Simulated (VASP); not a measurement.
Output of a VASP run:

**OUTCAR**
```
 ion  position               nearest neighbor table
   1  0.000  0.000  0.500-   3 2.74   4 2.74   4 2.74   3 2.74   4 2.74   3 2.74   2 2.80   2 2.80
  LATTYP: Found a hexagonal cell.
 ALAT       =     4.0884616200
 C/A-ratio  =     1.3706765507
 Subroutine PRICEL returns:
 Original cell was already a primitive cell.
 Subroutine GETGRP returns: Found 24 space group operations
The static configuration has the point symmetry D_3d.
 The point group associated with its full space group is D_6h.
The dynamic configuration has the point symmetry D_3d.
The overall configuration has the point symmetry D_3d.
 Subroutine INISYM returns: Found 24 space group operations
 Subroutine IBZKPT returns following result:
 Found     56 irreducible k-points:

 Following reciprocal coordinates:
            Coordinates               Weight
  0.000000  0.000000  0.000000      1.000000
  0.100000  0.000000  0.000000      6.000000
  0.200000  0.000000  0.000000      6.000000
  0.300000  0.000000  0.000000      6.000000
  0.400000  0.000000  0.000000      6.000000
  0.500000  0.000000  0.000000      3.000000
  0.100000  0.100000  0.000000      6.000000
  0.200000  0.100000  0.000000     12.000000
  0.300000  0.100000  0.000000     12.000000
  0.400000  0.100000  0.000000     12.000000
  0.200000  0.200000  0.000000      6.000000
  0.300000  0.200000  0.000000     12.000000
  0.400000  0.200000  0.000000      6.000000
  0.300000  0.300000  0.000000      6.000000
  0.000000  0.000000  0.166667      2.000000
  0.100000  0.000000  0.166667     12.000000
  0.200000  0.000000  0.166667     12.000000
  0.300000  0.000000  0.166667     12.000000
  0.400000  0.000000  0.166667     12.000000
  0.500000  0.000000  0.166667      6.000000
  0.100000  0.100000  0.166667     12.000000
  0.200000  0.100000  0.166667     24.000000
  0.300000  0.100000  0.166667     24.000000
  0.400000  0.100000  0.166667     24.000000
  0.200000  0.200000  0.166667     12.000000
  0.300000  0.200000  0.166667     24.000000
  0.400000  0.200000  0.166667     12.000000
  0.300000  0.300000  0.166667     12.000000
  0.000000  0.000000  0.333333      2.000000
  0.100000  0.000000  0.333333     12.000000
  0.200000  0.000000  0.333333     12.000000
  0.300000  0.000000  0.333333     12.000000
  0.400000  0.000000  0.333333     12.000000
  0.500000  0.000000  0.333333      6.000000
  0.100000  0.100000  0.333333     12.000000
  0.200000  0.100000  0.333333     24.000000
  0.300000  0.100000  0.333333     24.000000
  0.400000  0.100000  0.333333     24.000000
  0.200000  0.200000  0.333333     12.000000
  0.300000  0.200000  0.333333     24.000000
   k-points           NKPTS =     56   k-points in BZ     NKDIM =     56   number of bands    NBANDS=     25
   number of dos      NEDOS =    601   number of ions     NIONS =      4
   total plane-waves  NPLWV =  37800
   dimension x,y,z NGX =    30 NGY =   30 NGZ =   42
   dimension x,y,z NGXF=    60 NGYF=   60 NGZF=   84
   ions per type =               2   2
   PREC   = accura    normal or accurate (medium, high low for compatibility)
   ISTART =      0    job   : 0-new  1-cont  2-samecut
   ICHARG =      2    charge: 1-file 2-atom 10-const
   ISPIN  =      2    spin polarized calculation?
   LNONCOLLINEAR =      F non collinear calculations
   LSORBIT =      F    spin-orbit coupling
   INIWAV =      1    electr: 0-lowe 1-rand  2-diag
   ENCUT  =  520.0 eV  38.22 Ry    6.18 a.u.   7.60  7.60 10.42*2*pi/ulx,y,z
   NELM   =    100;   NELMIN=  2; NELMDL= -5     # of ELM steps
   EDIFF  = 0.1E-06   stopping-criterion for ELM
   LREAL  =      F    real-space projection
   NLSPLINE    = F    spline interpolate recip. space projectors
   LMAXMIX     =    4 max onsite mixed and CHGCAR
   VOSKOWN=      0    Vosko Wilk Nusair interpolation
   EDIFFG = 0.1E-05   stopping-criterion for IOM
   NSW    =      0    number of steps for IOM
...
```

**OSZICAR**
```
       N       E                     dE             d eps       ncg     rms          rms(c)
DAV:   1     0.308637276636E+03    0.30864E+03   -0.19196E+04  6360   0.144E+03
DAV:   2    -0.111214988437E+02   -0.31976E+03   -0.30947E+03  5761   0.392E+02
DAV:   3    -0.278066373291E+02   -0.16685E+02   -0.16136E+02  6878   0.965E+01
DAV:   4    -0.281843088397E+02   -0.37767E+00   -0.37564E+00  6160   0.140E+01
DAV:   5    -0.281920141200E+02   -0.77053E-02   -0.76805E-02  6671   0.237E+00    0.148E+01
DAV:   6    -0.296973246346E+02   -0.15053E+01   -0.35985E+01  6079   0.582E+01    0.202E+01
DAV:   7    -0.262678443977E+02    0.34295E+01   -0.14534E+01  5833   0.409E+01    0.615E+00
DAV:   8    -0.263737401213E+02   -0.10590E+00   -0.79907E-01  5901   0.487E+00    0.292E+00
DAV:   9    -0.263704195340E+02    0.33206E-02   -0.20296E-01  6079   0.372E+00    0.126E+00
DAV:  10    -0.263729196216E+02   -0.25001E-02   -0.16363E-02  5952   0.847E-01    0.785E-01
DAV:  11    -0.263734135924E+02   -0.49397E-03   -0.17858E-03  6522   0.353E-01    0.413E-01
DAV:  12    -0.263737060946E+02   -0.29250E-03   -0.12667E-03  6405   0.309E-01    0.163E-01
DAV:  13    -0.263737360424E+02   -0.29948E-04   -0.14234E-04  6078   0.877E-02    0.106E-01
DAV:  14    -0.263737499299E+02   -0.13887E-04   -0.66008E-05  6074   0.615E-02    0.375E-02
DAV:  15    -0.263737478951E+02    0.20347E-05   -0.34946E-06  5912   0.176E-02    0.167E-02
DAV:  16    -0.263737451218E+02    0.27734E-05   -0.10351E-06  6348   0.747E-03    0.290E-03
DAV:  17    -0.263737447140E+02    0.40778E-06   -0.14234E-07  3332   0.333E-03    0.187E-03
DAV:  18    -0.263737447949E+02   -0.80903E-07   -0.41853E-08  2861   0.151E-03
   1 F= -.26373745E+02 E0= -.26373745E+02  d E =0.000000E+00  mag=     6.3808
```

OUTCAR:
```
------------------------ aborting loop because EDIFF is reached ----------------------------------------
  FORCE on cell =-STRESS in cart. coord.  units (eV):
  Direction    XX          YY          ZZ          XY          YZ          ZX
  --------------------------------------------------------------------------------------
  Total        0.0938412      0.0938412     -0.0324835      0.0000000      0.0000000      0.0000000
  in kB        1.8533546      1.8533547     -0.6415460      0.0000000      0.0000000      0.0000000
  external PRESSURE =       1.0217211 kB  Pullay stress =       0.0000000 kB
  volume of cell :       81.12
      direct lattice vectors                 reciprocal lattice vectors
     2.044230775 -3.540711645  0.000000000     0.244590780 -0.141214550  0.000000000
     2.044230775  3.540711645  0.000000000     0.244590780  0.141214550  0.000000000
     0.000000000  0.000000000  5.603958471     0.000000000  0.000000000  0.178445291
 POSITION                                       TOTAL-FORCE (eV/Angst)
 -----------------------------------------------------------------------------------
      0.00000      0.00000      2.80198        -0.000000      0.000000      0.000000
      0.00000      0.00000      0.00000        -0.000000      0.000000      0.000000
      2.04423      1.18024      1.40099         0.000000     -0.000000     -0.000000
      2.04423     -1.18024      4.20297         0.000000      0.000000     -0.000000
 -----------------------------------------------------------------------------------
    total drift:                               -0.000000      0.000000      0.000000
  FREE ENERGIE OF THE ION-ELECTRON SYSTEM (eV)
  ---------------------------------------------------
  free  energy   TOTEN  =       -26.3737447949 eV

  energy  without entropy=      -26.3737447949  energy(sigma->0) =      -26.37374479

 total charge

# of ion       s       p       d       tot
------------------------------------------
    1        0.284   6.232   5.073  11.589
    2        0.284   6.232   5.073  11.589
    3        1.133   1.288   0.049   2.470
    4        1.133   1.288   0.049   2.470
--------------------------------------------------
tot          2.835  15.040  10.243  28.118

 magnetization (x)

# of ion       s       p       d       tot
------------------------------------------
    1        0.034   0.028   3.167   3.229
    2        0.034   0.028   3.167   3.229
    3        0.005  -0.134   0.007  -0.122
    4        0.005  -0.134   0.007  -0.122
--------------------------------------------------
tot          0.078  -0.212   6.348   6.214

 Electric field gradients after diagonalization (V/A^2)
 (convention: |V_zz| > |V_xx| > |V_yy|)
----------------------------------------------------------------------
 ion       V_xx      V_yy      V_zz     asymmetry (V_yy - V_xx)/ V_zz
----------------------------------------------------------------------
   1      24.980    24.979   -49.959       0.000
   2      24.980    24.979   -49.959       0.000
   3     -24.060   -24.060    48.120       0.000
   4     -24.060   -24.060    48.120       0.000
```
(Selected blocks of OUTCAR.)

**POSCAR**
```
MnSb
1
    2.0442307754    -3.5407116453    -0.0000000000
    2.0442307754     3.5407116453    -0.0000000000
    0.0000000000     0.0000000000     5.6039584709
Mn Sb
2 2
Direct
  0.0000000000   0.0000000000   0.5000000000
  0.0000000000   0.0000000000   0.0000000000
  0.3333330000   0.6666670000   0.2500000000
  0.6666670000   0.3333330000   0.7500000000
```

Question: Write an INCAR and KPOINTS that could have produced this output.

Answer: One answer among several that fit: the input of the run itself, PBE GGA, plane waves, VASP's PBE PAW potentials (set 64).

**KPOINTS**
```
Automatic mesh
0
Gamma
10 10 6
0 0 0
```

### INCAR
```
! general
SYSTEM  = MnSb
PREC    = Accurate
ENCUT   = 520
LREAL   = F
LASPH   = T

! electronic loop
EDIFF   = 1E-7
NELM    = 100
ALGO    = Normal
LMAXMIX = 4

! smearing
ISMEAR  = -5

! functional
GGA     = PE

! spin
ISPIN   = 2
MAGMOM  = 2*3.2 2*-0.1

! ions
ISIF    = 2

! output
LWAVE   = F
LCHARG  = T
LORBIT  = 11
NEDOS   = 601

! other
LEFG    = T
```

POTCAR, in this order: Mn_pv Sb (PBE.64 set). Program: vasp_std.

For a metal the tetrahedron method with Blöchl corrections gives inexact stress and forces.

The compound is MnSb in the NiAs type structure. It was relaxed first, which changed the volume by -5 %.
